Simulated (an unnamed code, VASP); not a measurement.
# Si14C13 (Si_C) in two plane-wave programs

Aim: how closely do two programs agree when they are given the same cell, functional and k mesh? The cell is taken from a series of runs on this material, whose earlier steps may have relaxed, scaled, displaced or heated it; both programs get it as it stands.

Main program and level: unnamed code; plane waves, with VASP 6.6.1 beside it; single point at PBEsol.

### 1. Starting point

The cell holds 54 atoms: 28 Si and 26 C. Its edges and angles: a = 9.242 Å, b = 9.242 Å, c = 9.242 Å, α = 60.0°, β = 60.0°, γ = 60.0°. It derives from SiC (SiC (F-43m)). Nearest the centre at fractional (0.417, 0.417, 0.417): Si15 at 0.02 Å, Si18 at 2.12 Å, Si24 at 2.12 Å, Si16 at 2.13 Å, Si14 at 2.16 Å, C47 at 3.13 Å, C49 at 3.13 Å, C43 at 3.13 Å. The cell carries charge −2.

Structure file:

```cif
data_structure
_symmetry_space_group_name_H-M 'P 1'
_symmetry_Int_Tables_number 1
_cell_length_a 9.2417
_cell_length_b 9.2417
_cell_length_c 9.2417
_cell_angle_alpha 60.000
_cell_angle_beta 60.000
_cell_angle_gamma 60.000
_cell_volume 558.13
loop_
_atom_site_label
_atom_site_type_symbol
_atom_site_fract_x
_atom_site_fract_y
_atom_site_fract_z
_atom_site_occupancy
Si1 Si 0.99954 0.99980 0.00053 1
Si2 Si 0.99882 0.00027 0.33449 1
Si3 Si 0.99930 0.99999 0.66765 1
Si4 Si 0.99950 0.33390 0.00062 1
Si5 Si 0.00121 0.33300 0.33302 1
Si6 Si 0.99929 0.33409 0.66727 1
Si7 Si 0.99933 0.66732 0.00054 1
Si8 Si 0.99919 0.66720 0.33415 1
Si9 Si 0.99967 0.66691 0.66693 1
Si10 Si 0.33347 0.00007 0.99994 1
Si11 Si 0.33226 0.00203 0.33347 1
Si12 Si 0.33284 0.00020 0.66748 1
Si13 Si 0.33206 0.33296 0.00228 1
Si14 Si 0.32056 0.32121 0.32160 1
Si15 Si 0.41546 0.41537 0.41636 1
Si16 Si 0.32212 0.32325 0.69903 1
Si17 Si 0.33304 0.66728 0.00032 1
Si18 Si 0.32265 0.69780 0.32376 1
Si19 Si 0.33319 0.66686 0.66698 1
Si20 Si 0.66655 0.00006 0.00025 1
Si21 Si 0.66640 0.00025 0.33399 1
Si22 Si 0.66628 0.00034 0.66739 1
Si23 Si 0.66615 0.33401 0.00037 1
Si24 Si 0.69821 0.32312 0.32313 1
Si25 Si 0.66610 0.33399 0.66727 1
Si26 Si 0.66585 0.66703 0.00073 1
Si27 Si 0.66605 0.66679 0.33426 1
Si28 Si 0.66618 0.66639 0.66716 1
C29 C 0.08289 0.08350 0.08394 1
C30 C 0.08229 0.08287 0.41801 1
C31 C 0.08298 0.08398 0.75027 1
C32 C 0.08222 0.41800 0.08321 1
C33 C 0.07578 0.41810 0.41833 1
C34 C 0.07677 0.41736 0.75586 1
C35 C 0.08313 0.74995 0.08422 1
C36 C 0.07700 0.75554 0.41741 1
C37 C 0.08317 0.74999 0.75043 1
C38 C 0.41688 0.08284 0.08339 1
C39 C 0.41742 0.07662 0.41847 1
C40 C 0.41671 0.07775 0.75553 1
C41 C 0.41719 0.41816 0.07688 1
C42 C 0.41640 0.41714 0.75625 1
C43 C 0.41640 0.75545 0.07816 1
C44 C 0.41630 0.75609 0.41730 1
C45 C 0.41576 0.75049 0.75071 1
C46 C 0.74920 0.08390 0.08410 1
C47 C 0.75441 0.07770 0.41788 1
C48 C 0.74933 0.08414 0.75034 1
C49 C 0.75478 0.41742 0.07777 1
C50 C 0.75514 0.41715 0.41752 1
C51 C 0.74976 0.41638 0.75083 1
C52 C 0.74931 0.75003 0.08429 1
C53 C 0.74960 0.75055 0.41679 1
C54 C 0.74947 0.75034 0.75056 1
```

### 2. The unnamed code: single point, PBEsol

The unnamed code runs on its default PAW (the set named soft_2) files.

A single point gives forces, pressure and levels at one fixed geometry, so differences don't come from the geometry; what else differs is listed under the comparison.

input.yaml

```yaml
crystal:
  checkpoint: "../qm2_M2.relax.run"
  host: checkpoint
total_charge: -2
basis:
  ecutwfc: 420
  xc_grid: 2
hamiltonian:
  xc: pbesol
kpoints:
  mp_grid: { grid: [2, 2, 2], shift: [0.5, 0.5, 0.5] }
magnetization:
  spin_polarized: true
  initial_magnetization: 2
  spin_locking: { lock_magnetization: hard }
scf:
  occupations: { method: fermi_dirac, width: 0.01 }
  max_iter: 100
output:
  forces: true
  eigenvalues: true
  charged_corrections:
    epsilon: 7.01
    static_epsilon: 10.34
    defect_position: [0.416667, 0.416667, 0.416667]
  eigenstates: { localisation: true }
  populations: true
  efg: {}
checkpoint:
  write: "../qm2_M2.pbesol.run"
  compress: false
  write_wavefunctions: false
  write_every: 100000
```

Launch:

```console
$ dft run input.yaml --threads 4 --pin off --max-ram 7536MiB --backend cpu --events-out ev --progress --plain --runs-dir out
```

Numbers of over 12 decimals in the logs are rounded to 6 here.

The log of the run:

```text
crystal.checkpoint: the structure is that of <dir>, a `relax` run, at its step 8: its result, under r2scan at a charge of -2 e; 54 atoms read, 0 with a starting moment; this deck's functional is pbesol; no density is read with it (checkpoint.read); crystal.structure_sha256 for this input is
Engine: dft, aarch64-unknown-linux-gnu
Pseudopotentials: kind: paw
Pseudopotential: Si, paw, valence charge 4, recommended cutoff 420 eV (normal), Si.paw
Pseudopotential: C, paw, valence charge 4, recommended cutoff 420 eV (normal), C.paw
Functional definition: PBEsol
  exchange = pbesol_x
  correlation = pbesol_c
Crystal: 54 atoms, lattice volume = 558.130 Å³
Basis set: ecut = 420 eV, 10969 PW (Γ), exchange–correlation on 128×128×128 points (8 copies of the dense FFT grid, shifted against one another)
Bands: 164, of which v1, the nominal top of the filled ones, is band 109 counted from 1 (108 counted from 0)
Symmetry: 1 space group operations
Space group: P1 (ITA 1), of the structure as read, at distance tolerance 8.2e-5 Å
Magnetic group: BNS 1.1 (UNI 1), of the structure as read, at distance tolerance 8.2e-5 Å
k-points: 4 of 8 (time reversal used)
Non-local potential: Si, projectors of the file, l = 0: 2, l = 1: 2, l = 2: 2
Non-local potential: C, projectors of the file, l = 0: 2, l = 1: 2, l = 2: 1
PAW form: soft (Blöchl's): semilocal exchange-correlation on the pseudo side does not see the compensation charge
PAW frozen core: Si, regenerated for the run's functional, and the local potential with it (the file was generated under x = pbe(κ = 0.804, μ = 0.219515), c = pbe(β = 0.066725))
PAW frozen core: C, regenerated for the run's functional, and the local potential with it (the file was generated under x = pbe(κ = 0.804, μ = 0.219515), c = pbe(β = 0.066725))
PAW one-centre angular grid: Si, 110 points (default); XC on 64 Gauss nodes
PAW one-centre angular grid: C, 110 points (default); XC on 64 Gauss nodes
Initial density: superposition of atomic densities (chi_scale 0.1, normalization cell)
Starting moments: Σ|m| = 2 μB on 54 of 54 sites
Initial wavefunctions: pseudopotential atomic-orbital guess
Functional: x = pbesol(κ = 0.804, μ = 0.123457), c = pbesol(β = 0.046)
SCF iter   1: F=—  HF=-23843.348517 eV  |F-HF|=—  |Δ(HF+E_count)|=         —  Δρ=7.13e-2 (↑6.91e-2 ↓7.13e-2)  dr2=1.33e2  dr2_m=1.64e-2  M=2.000 μB ∫|m|=2.000 μB  β_m=0.30  ethr=3.10e-3  ⟨swp⟩=6.0  Hψ=5918  notcnv=0  defer=210
preconditioner: auto → Resta (q_TF=auto, 2.333 Å⁻¹)  ε∞=4.3  [insulator: Δε(μ)=0.101 eV  Ē_g=12.710 eV  σ=0.010 eV  W_gap=0.50  n_scr=112 (ndim 8)  ℏωp=23.2 eV  f_vac=0.000  D(μ)=15.60/eV (n_scr^D=112)  ε∞_Penn≈4.3]
spin=Collinear: Resta preconditioning applied to the charge; magnetization (m = ρ↑ − ρ↓) channel mixes plain (no charge-response kernel on spin).
SCF iter   2: F=—  HF=-23814.848907 eV  |F-HF|=—  |Δ(HF+E_count)|=    2.85e1  Δρ=4.04e-2 (↑3.87e-2 ↓4.04e-2)  dr2=4.11e1  dr2_m=8.76e-3  M=2.000 μB ∫|m|=2.000 μB  β_m=0.48  ethr=3.10e-3  ⟨swp⟩=3.0  Hψ=2461  notcnv=0  defer=391
SCF iter   3: F=—  HF=-23802.428295 eV  |F-HF|=—  |Δ(HF+E_count)|=    1.24e1  Δρ=1.02e-2 (↑9.92e-3 ↓1.02e-2)  dr2=1.40e0  dr2_m=1.51e-3  M=2.000 μB ∫|m|=2.000 μB  β_m=0.72  ethr=3.10e-3  ⟨swp⟩=3.0  Hψ=2185  notcnv=0  defer=385
SCF iter   4: F=—  HF=-23802.098258 eV  |F-HF|=—  |Δ(HF+E_count)|=   3.30e-1  Δρ=1.20e-3 (↑1.18e-3 ↓1.20e-3)  dr2=2.21e-2  dr2_m=7.53e-5  M=2.000 μB ∫|m|=2.002 μB  β_m=0.86  ethr=6.44e-4  ⟨swp⟩=2.0  Hψ=1565  notcnv=0  defer=385
SCF iter   5: F=—  HF=-23802.104109 eV  |F-HF|=—  |Δ(HF+E_count)|=   5.85e-3  Δρ=2.74e-4 (↑2.74e-4 ↓2.65e-4)  dr2=8.77e-4  dr2_m=4.25e-6  M=2.000 μB ∫|m|=2.003 μB  β_m=0.93  ethr=1.01e-5  ⟨swp⟩=2.4  Hψ=1652  notcnv=0  defer=385
SCF iter   6: F=—  HF=-23802.104508 eV  |F-HF|=—  |Δ(HF+E_count)|=   3.99e-4  Δρ=6.74e-5 (↑6.54e-5 ↓6.74e-5)  dr2=1.40e-4  dr2_m=1.05e-7  M=2.000 μB ∫|m|=2.003 μB  β_m=0.85  ethr=4.02e-7  ⟨swp⟩=2.0  Hψ=1749  notcnv=0  defer=385
SCF iter   7: F=—  HF=-23802.104474 eV  |F-HF|=—  |Δ(HF+E_count)|=   3.38e-5  Δρ=1.49e-5 (↑1.49e-5 ↓1.44e-5)  dr2=6.37e-6  dr2_m=1.51e-8  M=2.000 μB ∫|m|=2.003 μB  β_m=0.84  ethr=6.41e-8  ⟨swp⟩=2.0  Hψ=1762  notcnv=0  defer=385
SCF iter   8: F=—  HF=-23802.104769 eV  |F-HF|=—  |Δ(HF+E_count)|=   2.95e-4  Δρ=3.12e-6 (↑2.99e-6 ↓3.12e-6)  dr2=1.50e-7  dr2_m=1.60e-9  M=2.000 μB ∫|m|=2.003 μB  β_m=0.87  ethr=2.92e-9  ⟨swp⟩=2.0  Hψ=1664  notcnv=0  defer=385
SCF iter   9: F=-23802.104769 eV  HF=-23802.104769 eV  |F-HF|=1.50e-9  |Δ(HF+E_count)|=   3.14e-8  Δρ=6.01e-7 (↑6.01e-7 ↓5.79e-7)  dr2=6.81e-9  dr2_m=1.66e-10  M=2.000 μB ∫|m|=2.003 μB  ethr=4.59e-11  ⟨swp⟩=15.2  Hψ=8025  notcnv=0
SCF 1 converged in 9 iterations: F = -23802.104769 eV  dr2 = 6.81e-9
  greatest PAW one-centre occupation: 0.701 electrons in one spin orbital (limit 2), on the Si atom at site 27 (counted from 0), in its partial waves of l = 0
[...]
electrostatic potential = -418.600485 V   contact ρ = 859.983487 e/Å³   contact ρ_s (e/Å³): all electrons +0.218191, valence +0.211302
--- Charged-cell corrections in eV (Makov–Payne, q = -2.000 e, ε = 7.010 of the electrons, 10.340 with the ions) ---
  F (periodic)     = -23802.104769  (uncorrected; the corrections below are reported, never added to it)
  E_corr1          = +1.441202  (monopole, q²α_M/2εL)
  F Makov-Payne    = n/a  (the rows are of the electrons' constant alone; dft place-levels tells what screens the charge)
  no potential alignment in this run, which stands beside a crystal: run the host's input off dft write-host-input, and read the two finished runs by dft place-levels (neither reads a slab, a wire or a sheet, whose cell leaves a vacuum)
--- Band table (eV; the first three rows and the last of 8) ---
  k-point 0 ↑: bands = [... 105 lower, 9.6276, 10.1204, 10.1255, 11.5736, 11.7513, 11.7749, 12.3997, 12.4831, ... 51 higher]
  k-point 1 ↑: bands = [... 105 lower, 9.1460, 9.7689, 9.9445, 11.1268, 12.3027, 12.4290, 12.7878, 12.9100, ... 51 higher]
  k-point 2 ↑: bands = [... 105 lower, 9.1426, 9.7683, 9.9486, 11.1276, 12.3127, 12.4174, 12.7969, 12.8996, ... 51 higher]
  k-point 3 ↓: bands = [... 105 lower, 9.1814, 9.8126, 9.9749, 11.2954, 12.4616, 12.5657, 12.9465, 13.0436, ... 51 higher]
--- Löwdin populations: 54 sites ---
  site symbol       q [e]    m [muB]
     0     Si      3.0020     0.0465
     1      C      4.9894     0.0201
     2     Si      2.9855     0.0477
     3      C      4.9893     0.0181
     4     Si      2.9990     0.0451
     5      C      4.9851     0.0185
     6     Si      2.9854     0.0483
     7      C      4.9899     0.0176
     8     Si      2.9915     0.0506
     9      C      4.9907     0.0217
    10     Si      2.9851     0.0426
    11      C      4.9902     0.0161
    12     Si      2.9979     0.0451
    13      C      4.9856     0.0178
    14     Si      2.9857     0.0423
    15      C      4.9902     0.0160
    16     Si      2.9886     0.0412
    17      C      4.9843     0.0169
    18     Si      2.9855     0.0476
    19      C      4.9892     0.0182
    20     Si      2.9903     0.0491
    21      C      4.9903     0.0204
    22     Si      2.9854     0.0422
    23      C      4.9903     0.0164
[...]
46     Si      2.9876     0.0412
    47      C      4.9837     0.0156
    48     Si      2.9883     0.0412
    49      C      4.9845     0.0169
    50     Si      2.9885     0.0408
    51      C      4.9830     0.0158
    52     Si      2.9993     0.0386
    53      C      4.9818     0.0167
  spilling = 0.011285 (of n_electrons = 218.000000)
```

Wall time 64 s (4 threads of Arm Neoverse V1, shared host); peak memory 2.1 GiB.

In the SCF lines HF is the Harris–Foulkes energy and dr2 the Hartree energy of the density residual, in eV; the loop may stop once dr2 is under the threshold and the program's other checks hold. Hψ counts applications of the Hamiltonian.

### 3. VASP: single point, PBEsol

The same cell, functional, mesh and smearing now go to VASP, with its own data sets and cutoff.

Lines of VASP's logs that name or quote its potential files are left out.

INCAR

```
SYSTEM = Si14C13
PREC = Accurate
ENCUT = 520
EDIFF = 1E-06
NELM = 200
ISMEAR = -1
SIGMA = 0.01
LREAL = Auto
ALGO = Normal
GGA = PS
NELECT = 218
NBANDS = 152
ISPIN = 2
MAGMOM = 0.01 0.01 0.01 0.01 0.01 0.01 0.01 0.01 0.01 0.01 0.01 0.01 0.01 0.01 0.01 0.01 0.01 0.01 0.01 0.01 0.01 0.01 0.01 0.01 0.01 0.01 0.01 0.01 0.01 0.01 0.01 0.01 0.01 0.01 0.01 0.01 0.01 0.01 0.01 0.01 0.01 0.01 0.01 0.01 0.01 0.01 0.01 0.01 0.01 0.01 0.01 0.01 0.01 0.01
LORBIT = 11
LWAVE = .FALSE.
LCHARG = .FALSE.
ISIF = 2
ISYM = 0
NUPDOWN = 2
LASPH = .TRUE.
GGA_COMPAT = .FALSE.
KPAR = 4
```

POSCAR

```
Si14C13
1.0
    0.0000000000      6.5348422423      6.5348422423
    6.5348422423      0.0000000000      6.5348422423
    6.5348422423      6.5348422423      0.0000000000
Si C
28 26
Direct
    0.9995360163      0.9998046929      0.0005255718
    0.9988219425      0.0002745627      0.3344884851
    0.9992970248      0.9999878810      0.6676492567
    0.9995020822      0.3338964322      0.0006178337
    0.0012051221      0.3330005084      0.3330153019
    0.9992924323      0.3340911153      0.6672716945
    0.9993343924      0.6673170711      0.0005441717
    0.9991854292      0.6671958075      0.3341476634
    0.9996726904      0.6669083076      0.6669310250
    0.3334736008      0.0000721248      0.9999443873
    0.3322568464      0.0020276583      0.3334652886
    0.3328431571      0.0002045956      0.6674818788
    0.3320613334      0.3329638569      0.0022777593
    0.3205566810      0.3212107828      0.3216003925
    0.4154619739      0.4153685255      0.4163589480
    0.3221210147      0.3232495893      0.6990266726
    0.3330419582      0.6672756534      0.0003232237
    0.3226548608      0.6978037436      0.3237561640
    0.3331873161      0.6668558010      0.6669780661
    0.6665504835      0.0000642882      0.0002491020
    0.6664039714      0.0002515860      0.3339909972
    0.6662801199      0.0003351551      0.6673887801
    0.6661537857      0.3340076911      0.0003741920
    0.6982081309      0.3231197459      0.3231254585
    0.6661013552      0.3339931011      0.6672676077
    0.6658522835      0.6670280367      0.0007253687
    0.6660518869      0.6667871556      0.3342589954
    0.6661843484      0.6663906957      0.6671550731
    0.0828863856      0.0835041521      0.0839404899
    0.0822917747      0.0828703582      0.4180099958
    0.0829756196      0.0839827814      0.7502726639
    0.0822240608      0.4180023144      0.0832090347
    0.0757831092      0.4181012252      0.4183250789
    0.0767659762      0.4173636300      0.7558646638
    0.0831343431      0.7499529894      0.0842158855
    0.0770027079      0.7555423454      0.4174077770
    0.0831747627      0.7499852317      0.7504321806
    0.4168802963      0.0828355357      0.0833921167
    0.4174156874      0.0766226481      0.4184688123
    0.4167061857      0.0777473823      0.7555252493
    0.4171938810      0.4181644908      0.0768804897
    0.4163977692      0.4171367270      0.7562459878
    0.4163960698      0.7554456412      0.0781552622
    0.4163029208      0.7560851237      0.4172952189
    0.4157559050      0.7504912913      0.7507055496
    0.7492037230      0.0839027237      0.0840964442
    0.7544133436      0.0777046709      0.4178791536
    0.7493251209      0.0841370460      0.7503412470
    0.7547760051      0.4174201611      0.0777723419
    0.7551393330      0.4171470269      0.4175205705
    0.7497560470      0.4163811748      0.7508284630
    0.7493083922      0.7500279611      0.0842926944
    0.7496039600      0.7505490256      0.4167902031
    0.7494705309      0.7503436843      0.7505586133
```

KPOINTS

```
Points of the shifted mesh
8
Reciprocal
 0.2500000000  0.2500000000  0.2500000000 1
 0.2500000000  0.2500000000  0.7500000000 1
 0.2500000000  0.7500000000  0.2500000000 1
 0.2500000000  0.7500000000  0.7500000000 1
 0.7500000000  0.2500000000  0.2500000000 1
 0.7500000000  0.2500000000  0.7500000000 1
 0.7500000000  0.7500000000  0.2500000000 1
 0.7500000000  0.7500000000  0.7500000000 1
```

PAW data sets: Si and C (PBE family, release 64).

Launch:

```console
$ mpirun -np 8 vasp_std
```

The log of the run:

```text
[banner, memory and clock lines left out]
running    8 mpi-ranks, on    1 nodes
[...]
|                                                                             |
|           W    W    AA    RRRRR   N    N  II  N    N   GGGG   !!!           |
|           W    W   A  A   R    R  NN   N  II  NN   N  G    G  !!!           |
|           W    W  A    A  R    R  N N  N  II  N N  N  G       !!!           |
|           W WW W  AAAAAA  RRRRR   N  N N  II  N  N N  G  GGG   !            |
|           WW  WW  A    A  R   R   N   NN  II  N   NN  G    G                |
|           W    W  A    A  R    R  N    N  II  N    N   GGGG   !!!           |
|                                                                             |
|     For optimal performance we recommend to set                             |
|       NCORE = 2 up to number-of-cores-per-socket                            |
|     NCORE specifies how many cores store one orbital (NPAR=cpu/NCORE).      |
|     This setting can greatly improve the performance of VASP for DFT.       |
[...]
the old and the new charge density differ
 old charge density:   216.00000 new  218.00000
BRMIX: very serious problems
 the old and the new charge density differ
 old charge density:   216.00000 new  218.00000
BRMIX: very serious problems
 the old and the new charge density differ
 old charge density:   216.00000 new  218.00000
BRMIX: very serious problems
 the old and the new charge density differ
 old charge density:   216.00000 new  218.00000
    0.459E+01
DAV:   6    -0.402791455110E+03    0.46128E+02   -0.14136E+02  5584   0.216E+01    0.214E+01
DAV:   7    -0.401128150022E+03    0.16633E+01   -0.13596E+01  6224   0.706E+00    0.881E+00
DAV:   8    -0.400762896979E+03    0.36525E+00   -0.96436E-01  5784   0.204E+00    0.257E+00
DAV:   9    -0.400723715852E+03    0.39181E-01   -0.10933E-01  5752   0.744E-01    0.708E-01
DAV:  10    -0.400724410743E+03   -0.69489E-03   -0.89051E-03  5848   0.211E-01    0.416E-01
DAV:  11    -0.400724704037E+03   -0.29329E-03   -0.11728E-03  5744   0.803E-02    0.139E-01
DAV:  12    -0.400724778045E+03   -0.74008E-04   -0.29850E-04  5600   0.443E-02    0.562E-02
DAV:  13    -0.400724786366E+03   -0.83212E-05   -0.47405E-05  5768   0.169E-02    0.333E-02
DAV:  14    -0.400724787316E+03   -0.95031E-06   -0.85365E-06  5888   0.819E-03
   1 F= -.40072479E+03 E0= -.40072252E+03  d E =-.453478E-02  mag=     2.0001
```

From OUTCAR (step 3):

```text
  FREE ENERGIE OF THE ION-ELECTRON SYSTEM (eV)
  ---------------------------------------------------
  free  energy   TOTEN  =      -400.7247873163 eV

  energy  without entropy=     -400.7202525390  energy(sigma->0) =     -400.72251993

 magnetization (x)
# of ion       s       p       d       tot
------------------------------------------
    1        0.001   0.009   0.000   0.011
    2        0.002   0.010   0.000   0.011
    3        0.001   0.008   0.000   0.010
    4        0.002   0.009   0.000   0.011
    5        0.002   0.010   0.000   0.011
    6        0.001   0.008   0.000   0.009
    7        0.001   0.008   0.000   0.009
    8        0.001   0.008   0.000   0.009
    9        0.001   0.007   0.000   0.009
   10        0.002   0.010   0.000   0.011
   11        0.002   0.009   0.000   0.011
   12        0.001   0.008   0.000   0.009
   13        0.002   0.009   0.000   0.011
[...]
--------------------------------------------------
tot          0.173   0.209   0.000   0.382
```

The cell is charged against a uniform background.

The run ends at a pressure of 13.24 GPa, with forces up to 0.25 eV/Å.

### 4. Differences

Known differences besides the potentials themselves: VASP starts from the moments at which the unnamed code ended; the cutoff is 420 eV in the unnamed code and 520 eV in VASP (PREC = Accurate, projectors in real space); the unnamed code makes its cores anew for this functional, VASP keeps those of its PBE data sets. Total energies have different zeros and are not compared.

Compared:

```
                             quantity  unnamed  VASP  difference
total moment, fixed by the input (μB)    2.00  2.00        0.00
```

Forces on 10 of the 54 atoms, those with the largest forces and the largest differences (eV/Å; atoms numbered as in POSCAR):

```
atom        unnamed x, y, z           VASP x, y, z
 Si5  0.116, -0.113, -0.163  0.112, -0.113, -0.163
Si10  0.113, -0.024, -0.082  0.116, -0.024, -0.082
Si11  -0.178, 0.065, -0.157  -0.178, 0.062, -0.158
Si13  -0.159, -0.128, 0.106  -0.159, -0.129, 0.103
Si14    0.113, 0.077, 0.103    0.111, 0.076, 0.101
Si16   0.077, 0.108, -0.094   0.078, 0.109, -0.096
Si18   0.136, -0.160, 0.129   0.138, -0.164, 0.132
 C34  -0.023, -0.044, 0.042  -0.032, -0.046, 0.050
 C36  -0.021, 0.049, -0.048  -0.029, 0.056, -0.049
 C50  0.035, -0.008, -0.007  0.046, -0.010, -0.008
```

The forces differ by 2.7 meV/Å r.m.s., which is 4.8 % of the r.m.s. force of 0.06 eV/Å (both taken over all components).

### 5. Summary of results

```yaml
r_m_s_force_difference_single_point_pbesol: 2.7 meV/Å
```

The r.m.s. force difference is 2.7 meV/Å (single point, PBEsol), within the 12 meV/Å picked in this series as the mark of a large difference. How closely two codes agree says nothing of how well the functional describes the real material.

[Lines on the potential files, build, host, timing and source positions are cut from VASP's logs without a mark.]

[Logs are printed without paths, hosts, clocks, repeated set-up lines and the standing remarks that a program may print on its own settings, such as how far it seeks lower states.]

[Hosts, paths, dates, database ids (printed as entryN), source tags and the programs' standing remarks are cut or masked in the printed files.]
